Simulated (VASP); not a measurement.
Given:

```yaml
crystal:
  lattice:
    - [1.59455, -2.76184, 0.00000]
    - [1.59455, 2.76184, 0.00000]
    - [0.00000, 0.00000, 13.86034]
  atoms:
    - { symbol: W, position: [0.33333, 0.66667, 0.25000] }
    - { symbol: W, position: [0.66667, 0.33333, 0.75000] }
    - { symbol: S, position: [0.33333, 0.66667, 0.86335] }
    - { symbol: S, position: [0.66667, 0.33333, 0.36335] }
    - { symbol: S, position: [0.66667, 0.33333, 0.13665] }
    - { symbol: S, position: [0.33333, 0.66667, 0.63665] }
```

Level of theory: PBE GGA, VASP's PBE PAW potentials (set 64) (plane waves; VASP). Settings: 480 eV cut-off, 12×12×4 Γ-centred mesh, Gaussian smearing of 0.050 eV, potentials W_sv S.

Without a dispersion term in the relaxation, distances and binding between the weakly bound layers, chains or molecules are unreliable, and so is what depends on them. Unless said otherwise, spin-orbit coupling is left out, though it shifts the bands of the heavy elements here.

Each row applies one change to this cell, which was relaxed at other settings and keeps the small stress of the first row; at a fixed cut-off the stress holds a Pulay part, so it need not integrate to ΔE exactly. Stress is in GPa, positive when the cell is compressed; gaps are those on the k-mesh, and 0.00 means metallic.

| change | ΔE (meV/atom) | σxx | σyy | σzz | largest shear component, with its sign (GPa) | largest force (eV/Å) | gap (eV) |
|---|---|---|---|---|---|---|---|
| none | 0.0 | -0.14 | -0.14 | 0.05 | 0.00 | 0.015 | 1.49 |
| shear strain γ_xy = +0.5 % with the ions relaxed | 0.1 | -0.10 | -0.10 | 0.14 | -0.41 | 0.005 | 1.49 |
| shear strain γ_xy = -0.5 % with the ions relaxed | 0.1 | -0.10 | -0.10 | 0.14 | 0.41 | 0.005 | 1.49 |
| shear strain γ_xy = -1.0 % with the ions relaxed | 0.5 | -0.09 | -0.07 | 0.16 | 0.82 | 0.001 | 1.49 |
| shear strain γ_xy = +1.5 % with the ions relaxed | 1.2 | -0.08 | -0.04 | 0.16 | -1.22 | 0.001 | 1.48 |
| shear strain γ_xy = -1.5 % with the ions relaxed | 1.2 | -0.08 | -0.04 | 0.16 | 1.22 | 0.001 | 1.48 |
| shear strain γ_xy = +2.0 % with the ions relaxed | 2.1 | -0.06 | -0.01 | 0.16 | -1.63 | 0.001 | 1.48 |
| shear strain γ_xy = -2.0 % with the ions relaxed | 2.1 | -0.06 | -0.01 | 0.16 | 1.63 | 0.001 | 1.48 |
| shear strain γ_xy = +2.5 % with the ions relaxed | 3.2 | -0.05 | 0.04 | 0.16 | -2.04 | 0.001 | 1.48 |
| shear strain γ_xy = -2.5 % with the ions relaxed | 3.2 | -0.05 | 0.04 | 0.16 | 2.04 | 0.001 | 1.48 |
| shear strain γ_xy = +3.0 % with the ions relaxed | 4.7 | -0.03 | 0.10 | 0.16 | -2.44 | 0.002 | 1.48 |
| shear strain γ_xy = -3.0 % with the ions relaxed | 4.7 | -0.03 | 0.10 | 0.16 | 2.44 | 0.002 | 1.48 |

Failed runs are left out, and for metals the shear rows, which the mesh's noise covers.

The compound is WS2 in the 2H layered structure.
